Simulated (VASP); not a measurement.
VASP 6.6.1 run: KH

INCAR

```
LCHARG = .FALSE.
ISIF = 2
METAGGA = M06L
LREAL = .FALSE.
IBRION = -1
PREC = Accurate
NBANDS = 12
LWAVE = .FALSE.
NELM = 69
NELECT = 9.5
ENCUT = 700
ISMEAR = 0
EDIFF = 1E-7
NSW = 0
SIGMA = 0.01
ALGO = Normal
LASPH = .TRUE.
```

KPOINTS

```
KPOINTS created by Atomic Simulation Environment
0
Gamma
8 8 8
0 0 0
```

POSCAR

```
K  H
 1.0000000000000000
     3.3405239173000001    0.0000000000000000    0.0000000000000000
     0.0000000000000000    3.3405239173000001    0.0000000000000000
     0.0000000000000000    0.0000000000000000    3.3405239173000001
 K   H
   1   1
Cartesian
  0.0000000000000000  0.0000000000000000  0.0000000000000000
  1.6702619586500000  1.6702619586500000  1.6702619586500000
```

The recommended PBE PAW datasets give the neutral cell 10 valence electrons.

Command

```
mpirun -np 1 vasp_std
```

Problem. Predict the outcome of this run.

Solution. It didn't converge.

OSZICAR

```
N       E                     dE             d eps       ncg     rms          rms(c)
DAV:   1    -0.250964143384E+13   -0.25096E+13   -0.20135E+13  1044   0.341E+11
DAV:   2    -0.436616551169E+13   -0.18565E+13   -0.18414E+13  1520   0.111E+12
DAV:   3    -0.469663573583E+13   -0.33047E+12   -0.32138E+12  1680   0.527E+11
DAV:   4    -0.476643390405E+13   -0.69798E+11   -0.64877E+11  1680   0.198E+11
DAV:   5    -0.478348334998E+13   -0.17049E+11   -0.15735E+11  1680   0.114E+11    0.506E+01
DAV:   6     0.104174253997E+03    0.47835E+13   -0.52864E+04  1680   0.727E+02    0.115E+03
DAV:   7    -0.113168053552E+04   -0.12359E+04   -0.14596E+04  1596   0.487E+02    0.765E+01
DAV:   8     0.235413507857E+02    0.11552E+04   -0.21856E+04  1120   0.138E+03    0.188E+03
DAV:   9    -0.347532673868E+03   -0.37107E+03   -0.43553E+03  1548   0.501E+02    0.100E+02
DAV:  10    -0.491906856019E+04   -0.45715E+04   -0.52533E+04  1176   0.174E+03    0.225E+04
...
DAV:  61     0.227623148682E+02   -0.20580E+03   -0.28874E+03  1068   0.465E+02    0.386E+02
DAV:  62    -0.134302687100E+02   -0.36193E+02   -0.37382E+02  1096   0.170E+02    0.454E+02
DAV:  63    -0.352087714877E+04   -0.35074E+04   -0.34617E+04  1680   0.108E+02    0.450E+02
DAV:  64    -0.548251025071E+04   -0.19616E+04   -0.72113E+04  1680   0.143E+03    0.237E+02
DAV:  65     0.206873055682E+03    0.56894E+04   -0.25945E+04  1048   0.152E+03    0.252E+03
DAV:  66    -0.465650972785E+05   -0.46772E+05   -0.42397E+05  1676   0.832E+02    0.455E+02
DAV:  67    -0.957383994443E+04    0.36991E+05   -0.11899E+05  1680   0.134E+03    0.491E+02
DAV:  68     0.294868305249E+03    0.98687E+04   -0.32162E+04  1200   0.135E+03    0.258E+03
DAV:  69     0.329339190142E+02   -0.26193E+03   -0.25417E+03   840   0.513E+02
   1 F= 0.32933919E+02 E0= 0.32934031E+02  d E =-.223808E-03
```

Standard output (part)

```
POSCAR found type information on POSCAR K H
 POSCAR found :  2 types and       2 ions
 LDA part: xc-table for (None), standard interpolation
 POSCAR, INCAR and KPOINTS ok, starting setup
 WAVECAR not read
 entering main loop
 the old and the new charge density differ
    0.506E+01
 the old and the new charge density differ
    0.115E+03
|     The electronic self-consistency was not achieved in the given           |
|     number of steps (NELM). The forces and other quantities evaluated       |
|     might not be reliable so examine the results carefully. If you find     |
|     spurious results, we suggest increasing NELM, if you were close to      |
|     convergence or switching to a different ALGO or adjusting the           |
|     density mixing parameters otherwise.                                    |
```

The cell is charged and sits in a uniform background.

Cost: the VASP run behind this (2 atoms in its input) lasted 6 min of wall time on one MPI rank of Intel Xeon Platinum 8488C. The host was shared, so the time is rough.
